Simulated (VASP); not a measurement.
Data:

```
Ru
1.0
    0.00000     1.88244     1.88244
    1.88244     0.00000     1.88244
    1.88244     1.88244     0.00000
Ru
1
Cartesian
  0.00000   0.00000   0.00000
```

These are PBEsol GGA, VASP's PBE PAW potentials (set 64) (plane waves; VASP) values and carry that method's errors. Run with 400 eV cut-off, Gaussian smearing of 0.050 eV, potentials Ru_pv.

### Question
What does the run give for the band gap (along the path) with the smallest direct gap where there is one?

### Answer

```yaml
band gap (along the path): none (metal, semimetal or under 0.01 eV)
```

The absolute energy has meaning only against runs of the same code, potentials and settings.

The structure comes from a measured Ru entry (Fm-3m) of the Crystallography Open Database, whose conditions weren't checked. It was relaxed first, which changed the volume by -5 %.
